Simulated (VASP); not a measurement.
The cell holds one Ru (hcp) (0 0 0 1) slab, with vacuum along c, ions free to move until forces fall under 0.03 eV/Å, no reconstruction beyond this cell, dipole correction on.

Data:

```xyz
6
Lattice="2.7221 0.0000 0.0000 -1.3611 2.3574 0.0000 0.0000 0.0000 27.9030" Properties=species:S:1:pos:R:3 pbc="T T T"
Ru     1.3611     0.7858    10.7152
Ru     0.0000     1.5716     8.6482
Ru     1.3611     0.7858    15.0464
Ru     0.0000     1.5716    12.8566
Ru     1.3611     0.7858    19.2547
Ru     0.0000     1.5716    17.1878
```

Calculation: PBE GGA, VASP's PBE PAW potentials (set 64) (plane waves; VASP 6.6.1). Settings: 400 eV cut-off, 12×12×1 Γ-centred mesh, first-order Methfessel-Paxton smearing of 0.10 eV, potentials Ru_pv.

Slab and bulk use different k-meshes, so the surface energy is good to a few per cent at best.

Question: Predict its surface energy, work function, band gap (on the k-mesh).

Answer: 
| Property | Result |
|---|---|
| surface energy | 2.57 J/m² |
| work function | 5.07 eV |
| band gap (on the k-mesh) | none (metal, semimetal or under 0.01 eV) |

The cell is a thin slab with vacuum, built from Ru (hcp): (001) face.
